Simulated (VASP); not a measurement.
These are HSE06 screened hybrid, VASP's PBE PAW potentials (set 64) (plane waves; VASP 6.6.1) values and carry that method's errors.

A VASP calculation is set up with these files.

### POSCAR
```
BSi63
1
   10.9370747000     0.0000000000     0.0000000000
    0.0000000000    10.9370747000     0.0000000000
    0.0000000000     0.0000000000    10.9370747000
Si B
63 1
Direct
  0.5000359061   0.0005761032   0.9991699036
  0.6241074546   0.1258551364   0.1273032398
  0.7497226607   0.2508213304   0.9996896627
  0.8731772632   0.3749199993   0.1271984558
  0.7496226104   0.0005320646   0.2498114240
  0.8727575514   0.1261563216   0.3762687551
  0.9999609087   0.0006839680   0.9994039001
  0.1250106801   0.1242334345   0.1255311009
  0.2502707372   0.2508166359   0.9991327112
  0.3748749330   0.3741102746   0.1263097058
  0.5000493178   0.5005753184   0.9993233315
  0.6247396314   0.6239440994   0.1267657599
  0.7497385736   0.7501616054   0.9994685107
  0.8748334108   0.8741388902   0.1255393818
  0.2501948947   0.0001562519   0.2496303325
  0.3748413848   0.1250338810   0.3753101045
  0.5011839275   0.2549766760   0.2536848868
  0.6102634126   0.3880898682   0.3898980236
  0.7455707628   0.4988660082   0.2537962304
  0.8736190684   0.6238798093   0.3755640010
  0.5000371288   0.0007083306   0.4994098406
  0.6251289312   0.1249802977   0.6255973259
  0.7453825743   0.2552270501   0.4983547435
  0.8740185630   0.3740827122   0.6254830085
  0.7498754356   0.0001001285   0.7492535046
  0.8747642893   0.1243064544   0.8752576969
  0.9998715605   0.5005044631   0.9991410459
  0.1265552761   0.6235008265   0.1270440256
  0.2503141797   0.7501292259   0.9994257912
  0.3755509913   0.8723291544   0.1269779590
  0.9997732887   0.2507367505   0.2497396809
  0.1258444090   0.3740768532   0.3755039684
  0.2542637347   0.5018078470   0.2536252427
  0.3885796624   0.6097933909   0.3893981536
  0.4983307728   0.7462143098   0.2537203094
  0.6246065940   0.8728545662   0.3756829153
  0.9998715656   0.0007283783   0.4995131280
  0.1268467653   0.1259179275   0.6246919207
  0.2544196806   0.2548936367   0.5005353559
  0.3895186905   0.3881892552   0.6108589472
  0.6105069047   0.6093000263   0.6110773336
  0.7456258336   0.7461157484   0.5009146220
  0.8732763436   0.8722157086   0.6247474043
  0.2504285700   0.0006005540   0.7490671371
  0.3757263627   0.1261492659   0.8733463960
  0.4990835048   0.2551022315   0.7448006381
  0.6249924469   0.3741286644   0.8745239757
  0.7454173737   0.5016738069   0.7446535171
  0.8728097258   0.6234918771   0.8734245750
  0.0000385472   0.7501635408   0.2496913347
  0.1264528345   0.8723491874   0.3761524417
  0.0000330641   0.5005695974   0.4993933194
  0.1260589263   0.6239365338   0.6255020581
  0.2543617863   0.7461284921   0.4979483569
  0.3750468696   0.8729663689   0.6252975994
  0.0003034162   0.2508273396   0.7490656700
  0.1267344149   0.3749726893   0.8735332826
  0.2545652545   0.4990032414   0.7448138586
  0.3750381204   0.6239224734   0.8741554513
  0.5015529174   0.7460058892   0.7447063015
  0.6242520065   0.8720871201   0.8736356473
  0.9999763102   0.7501786370   0.7492440396
  0.1249885512   0.8741512027   0.8754402152
  0.4998567318   0.5013725689   0.4984658392
```

**INCAR**
```
! general
SYSTEM   = BSi63
PREC     = Normal
ENCUT    = 400
LREAL    = Auto
LASPH    = T
ISYM     = 0
NELECT   = 253.0

! electronic loop
EDIFF    = 1E-5
NELM     = 50   ! most electronic steps
NELMIN   = 4
ALGO     = Normal   ! blocked Davidson

! smearing
ISMEAR   = 0
SIGMA    = 0.05   ! width (eV)

! functional
GGA      = PE   ! PBE
LHFCALC  = T
AEXX     = 0.25
HFSCREEN = 0.2
PRECFOCK = Fast

! spin
ISPIN    = 2
MAGMOM   = 64*0.0156
NUPDOWN  = 1

! ions
ISIF     = 0

! output
LWAVE    = F
LCHARG   = F
LORBIT   = 10
```

**KPOINTS**
```
Automatic mesh
0
Gamma
1 1 1
0 0 0
```

POTCAR, in this order: Si B (PBE.64 set). Program: vasp_gam. Read from the step before: WAVECAR.

Output of the run:

File OSZICAR:
```
       N       E                     dE             d eps       ncg     rms          rms(c)
DAV:   1    -0.407472911010E+03   -0.40747E+03   -0.12263E+01   636   0.805E+00    0.191E+01
DAV:   2    -0.407565374513E+03   -0.92464E-01   -0.28754E-01   666   0.120E+00    0.124E+01
DAV:   3    -0.407552165034E+03    0.13209E-01   -0.12209E-02   711   0.217E-01    0.742E+00
DAV:   4    -0.407546163265E+03    0.60018E-02   -0.22656E-03   690   0.960E-02    0.429E+00
DAV:   5    -0.407544094377E+03    0.20689E-02   -0.71287E-04   717   0.537E-02    0.245E+00
DAV:   6    -0.407543397657E+03    0.69672E-03   -0.22835E-04   684   0.309E-02    0.140E+00
DAV:   7    -0.407543173426E+03    0.22423E-03   -0.84388E-05   684   0.187E-02    0.795E-01
DAV:   8    -0.407543104327E+03    0.69099E-04   -0.29063E-05   414   0.112E-02    0.457E-01
DAV:   9    -0.407543085931E+03    0.18396E-04   -0.14553E-05   378   0.807E-03    0.257E-01
DAV:  10    -0.407543083129E+03    0.28015E-05   -0.55173E-06   330   0.499E-03
   1 F= -.40754308E+03 E0= -.40754308E+03  d E =-.211447E-05  mag=     1.0000
```

**OUTCAR**
```
------------------------ aborting loop because EDIFF is reached ----------------------------------------
  volume of cell :     1308.29
      direct lattice vectors                 reciprocal lattice vectors
    10.937074700  0.000000000  0.000000000     0.091432127  0.000000000  0.000000000
     0.000000000 10.937074700  0.000000000     0.000000000  0.091432127  0.000000000
     0.000000000  0.000000000 10.937074700     0.000000000  0.000000000  0.091432127
 POSITION                                       TOTAL-FORCE (eV/Angst)
 -----------------------------------------------------------------------------------
      5.46893      0.00630     10.92800        -0.004214      0.031956     -0.035019
      6.82591      1.37649      1.39233         0.015592     -0.030085      0.040996
      8.19977      2.74325     10.93368         0.001709      0.024732     -0.036805
      9.55000      4.10053      1.39118         0.006526     -0.054475      0.037600
      8.19868      0.00582      2.73221         0.003361      0.038023     -0.041273
      9.54541      1.37978      4.11528         0.000656     -0.036968      0.021100
     10.93665      0.00748     10.93056        -0.001782      0.027134     -0.036921
      1.36725      1.35875      1.37294        -0.000897     -0.032923      0.024165
      2.73723      2.74320     10.92759        -0.012207      0.028864     -0.041956
      4.10004      4.09167      1.38146         0.004716     -0.030334      0.043089
      5.46908      5.47483     10.92967        -0.005272      0.039694     -0.039598
      6.83282      6.82412      1.38645        -0.006111     -0.046920      0.037474
      8.19995      8.20457     10.93126        -0.002549      0.040012     -0.039666
      9.56812      9.56052      1.37303        -0.001207     -0.028315      0.031678
      2.73640      0.00171      2.73023        -0.006100      0.033953     -0.039931
      4.09967      1.36750      4.10479         0.010468     -0.031828      0.042640
      5.48149      2.78870      2.77457        -0.017421      0.032169     -0.043575
      6.67450      4.24457      4.26434         0.059767     -0.090735      0.003001
      8.15436      5.45613      2.77579         0.004558      0.053559     -0.049259
      9.55484      6.82342      4.10757         0.000431     -0.045952      0.047051
      5.46894      0.00775      5.46208        -0.005296      0.035767     -0.040237
      6.83708      1.36692      6.84220         0.000768     -0.036908      0.037913
      8.15230      2.79144      5.45054        -0.001033      0.035269     -0.021783
      9.55921      4.09137      6.84095         0.003362     -0.035825      0.039260
      8.20144      0.00110      8.19464        -0.001983      0.035515     -0.035824
      9.56736      1.35955      9.57276         0.012509     -0.032912      0.041700
     10.93567      5.47405     10.92768        -0.005992      0.025360     -0.032883
      1.38414      6.81928      1.38949         0.003723     -0.023471      0.046824
      2.73770      8.20422     10.93079        -0.007207      0.038150     -0.033340
      4.10743      9.54073      1.38877        -0.013646     -0.032813      0.034323
     10.93460      2.74233      2.73142        -0.004915      0.029616     -0.045070
      1.37637      4.09131      4.10691         0.010011     -0.035559      0.039320
      2.78090      5.48831      2.77392        -0.007869      0.015143     -0.045173
      4.24992      6.66936      4.25888        -0.035195      0.002016      0.010500
      5.45028      8.16140      2.77496         0.013737      0.045600     -0.051585
      6.83137      9.54648      4.10887         0.000195     -0.041483      0.043810
     10.93567      0.00797      5.46321        -0.003892      0.031954     -0.032025
      1.38733      1.37717      6.83230         0.003533     -0.025594      0.040763
      2.78261      2.78779      5.47439        -0.007873      0.031621     -0.056408
      4.26020      4.24565      6.68101        -0.044206     -0.085052      0.095272
      6.67716      6.66396      6.68340         0.052046      0.006830      0.101795
      8.15497      8.16032      5.47854         0.006802      0.046334     -0.055352
      9.55109      9.53949      6.83291         0.004136     -0.038064      0.047833
      2.73896      0.00657      8.19260        -0.015790      0.037972     -0.032918
      4.10935      1.37970      9.55185        -0.004651     -0.032294      0.033032
      5.45851      2.79007      8.14594         0.020935      0.031606     -0.036290
      6.83559      4.09187      9.56473         0.004766     -0.040953      0.034533
      8.15269      5.48684      8.14433         0.005805      0.012396     -0.032453
      9.54599      6.81918      9.55271         0.001179     -0.027314      0.035695
      0.00042      8.20459      2.73089        -0.002182      0.038726     -0.037841
      1.38302      9.54095      4.11401         0.004672     -0.039011      0.020552
      0.00036      5.47477      5.46190        -0.005322      0.039326     -0.039398
      1.37872      6.82404      6.84116         0.002379     -0.039292      0.029752
      2.78197      8.16046      5.44610        -0.012405      0.043605     -0.015400
      4.10192      9.54770      6.83893         0.005440     -0.035124      0.038087
      0.00332      2.74332      8.19259        -0.002954      0.031510     -0.033746
      1.38610      4.10110      9.55390         0.008201     -0.048298      0.035794
      2.78420      5.45764      8.14608        -0.011534      0.059354     -0.034451
      4.10182      6.82389      9.56070         0.002463     -0.035802      0.041626
      5.48552      8.15912      8.14491        -0.027161      0.044336     -0.030002
      6.82749      9.53808      9.55502         0.010196     -0.037760      0.038869
     10.93682      8.20476      8.19454        -0.007203      0.040019     -0.034495
      1.36701      9.56066      9.57476         0.005060     -0.023299      0.031122
      5.46697      5.48355      5.45176        -0.003633      0.067241     -0.066491
 -----------------------------------------------------------------------------------
    total drift:                                0.038034     -0.075178      0.124685
  FREE ENERGIE OF THE ION-ELECTRON SYSTEM (eV)
  ---------------------------------------------------
  free  energy   TOTEN  =      -407.5430831292 eV

  energy  without entropy=     -407.5430810148  energy(sigma->0) =     -407.54308207

  exchange ACFDT corr.  =         0.00000000  see jH, gK, PRB 81, 115126

 total charge

# of ion       s       p       d       tot
------------------------------------------
    1        0.750   0.934   0.000   1.684
    2        0.750   0.941   0.000   1.691
    3        0.751   0.948   0.000   1.698
    4        0.750   0.942   0.000   1.692
    5        0.751   0.947   0.000   1.697
    6        0.750   0.940   0.000   1.690
    7        0.751   0.949   0.000   1.700
    8        0.750   0.948   0.000   1.699
    9        0.751   0.948   0.000   1.698
   10        0.751   0.948   0.000   1.699
   11        0.751   0.946   0.000   1.697
   12        0.751   0.947   0.000   1.699
   13        0.751   0.947   0.000   1.698
   14        0.750   0.948   0.000   1.699
   15        0.751   0.948   0.000   1.698
   16        0.751   0.947   0.000   1.698
   17        0.751   0.940   0.000   1.691
   18        0.750   0.911   0.000   1.660
   19        0.752   0.939   0.000   1.691
   20        0.751   0.947   0.000   1.699
   21        0.751   0.946   0.000   1.697
   22        0.751   0.948   0.000   1.699
   23        0.751   0.940   0.000   1.691
   24        0.751   0.948   0.000   1.699
...
```
(Selected blocks of OUTCAR.)

The cell is charged, with a uniform compensating background. The supercell is sampled at Γ alone, which is coarse: total energies, pressure and levels can be off, energies of defects by several tenths of an eV.

The cell is a supercell with a defect, built from Si (diamond): B_Si, charge +2. Boron is a shallow acceptor and has no such charge state of its own: the missing electrons are holes in silicon's valence band, spread over the whole cell, so this isn't a localized +2 defect. The total moment is held at 1 μB by NUPDOWN, which needn't be the lowest spin state. The cell's shape comes from a PBE relaxation.
